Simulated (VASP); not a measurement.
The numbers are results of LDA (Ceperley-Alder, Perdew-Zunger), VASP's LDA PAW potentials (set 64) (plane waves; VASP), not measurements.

VASP ran on this input.

**INCAR**
```
# general
SYSTEM    =  SnS2
PREC      =  Accurate
ENCUT     =  400
LREAL     =  .FALSE.
LASPH     =  .TRUE.

# electronic loop
EDIFF     =  1E-8
NELM      =  100
ALGO      =  Normal
LMAXMIX   =  4

# smearing
ISMEAR    =  0
SIGMA     =  0.01

# output
LWAVE     =  .FALSE.
LCHARG    =  .FALSE.

# other
LEPSILON  =  .TRUE.
```

**KPOINTS**
```
Automatic mesh
0
Gamma
7 7 4
0 0 0
```

POSCAR:
```
SnS2
1
    1.8155862773    -3.1446879496     0.0000000000
    1.8155862773     3.1446879496     0.0000000000
    0.0000000000     0.0000000000     5.7099782811
Sn S
1 2
Direct
 -0.0000000000  -0.0000000000   0.0000000000
  0.3333330000   0.6666670000   0.2569064667
  0.6666670000   0.3333330000   0.7430935333
```

POTCAR, in this order: Sn_d S (LDA.64 set). Program: vasp_std.

The run wrote:

OUTCAR:
```


 HEAD OF MICROSCOPIC STATIC DIELECTRIC TENSOR (INDEPENDENT PARTICLE, excluding Hartree and local field effects)
 ------------------------------------------------------
          10.415410    -0.000000     0.000000
          -0.000000    10.415412    -0.000000
           0.000000     0.000000    10.101513
 ------------------------------------------------------

 MACROSCOPIC STATIC DIELECTRIC TENSOR (including local field effects in DFT)
 ------------------------------------------------------
           9.628252     0.000000     0.000000
           0.000000     9.628254    -0.000000
           0.000000     0.000000     7.821191
 ------------------------------------------------------

 PIEZOELECTRIC TENSOR (including local field effects)  for field in x, y, z        (e  Angst)
          XX          YY          ZZ          XY          YZ          ZX
  --------------------------------------------------------------------------------
  x     0.00000     0.00000     0.00000     0.00000     0.00000     0.00000
  y     0.00000     0.00000     0.00000     0.00000     0.00000     0.00000
  z     0.00000     0.00000     0.00000     0.00000     0.00000     0.00000

 PIEZOELECTRIC TENSOR (including local field effects)  for field in x, y, z        (C/m^2)
          XX          YY          ZZ          XY          YZ          ZX
  --------------------------------------------------------------------------------
  x     0.00000     0.00000     0.00000     0.00000     0.00000     0.00000
  y     0.00000     0.00000     0.00000     0.00000     0.00000     0.00000
  z     0.00000     0.00000     0.00000     0.00000     0.00000     0.00000

 BORN EFFECTIVE CHARGES (including local field effects) (in |e|, cummulative output)
 ---------------------------------------------------------------------------------
 ion    1
    1     4.96335     0.00000     0.00000
    2     0.00000     4.96335    -0.00000
    3    -0.00000     0.00000     2.08135
 ion    2
    1    -2.48167     0.00000     0.00000
    2     0.00000    -2.48168     0.00000
    3    -0.00000     0.00000    -1.04068
 ion    3
    1    -2.48167     0.00000     0.00000
    2     0.00000    -2.48168     0.00000
    3    -0.00000     0.00000    -1.04068
```
(Selected blocks of OUTCAR.)

OUTCAR:
```
 val. band max:        5.1823324634   @ k =   0.0000   0.0000   0.0000

 cond. band min:       6.3266219487   @ k =   0.0000   0.4286   0.2500


 Fermi energy:         5.2725195535

 k-point     1 :       0.0000    0.0000    0.0000
  band No.  band energies     occupation
      1     -15.8742      2.00000
      2     -15.8742      2.00000
      3     -15.8237      2.00000
      4     -15.7946      2.00000
      5     -15.7946      2.00000
      6      -8.9385      2.00000
      7      -6.6868      2.00000
      8      -0.8862      2.00000
      9       4.3630      2.00000
     10       4.3631      2.00000
     11       4.6205      2.00000
     12       4.6205      2.00000
     13       5.1823      2.00000
     14       6.8234      0.00000
     15       8.4777      0.00000
     16      10.3683      0.00000
     17      10.3683      0.00000

 k-point     2 :       0.1429   -0.0000    0.0000
  band No.  band energies     occupation
      1     -15.8882      2.00000
      2     -15.8620      2.00000
      3     -15.8144      2.00000
      4     -15.8022      2.00000
      5     -15.7931      2.00000
      6      -8.7025      2.00000
      7      -6.5264      2.00000
      8      -0.8054      2.00000
      9       2.7108      2.00000
     10       3.6829      2.00000
     11       3.7925      2.00000
     12       4.8968      2.00000
     13       5.1465      2.00000
     14       7.7975      0.00000
     15       9.2745      0.00000
     16      10.1776      0.00000
     17      10.7336      0.00000

 k-point     3 :       0.2857    0.0000    0.0000
  band No.  band energies     occupation
      1     -15.9245      2.00000
      2     -15.8434      2.00000
      3     -15.8230      2.00000
      4     -15.7847      2.00000
      5     -15.7806      2.00000
      6      -8.0321      2.00000
      7      -6.1862      2.00000
      8      -0.9966      2.00000
      9       1.1264      2.00000
     10       2.4266      2.00000
     11       2.8896      2.00000
...
```

The dielectric response may not be converged in the k-mesh; for small gaps it tends to come out too large. Tensors are in the Cartesian frame of the cell as typed. Unless said otherwise, spin-orbit coupling is left out, though it shifts the bands of the heavy elements here.

The compound is SnS2 in the 1T layered structure. It was relaxed first.
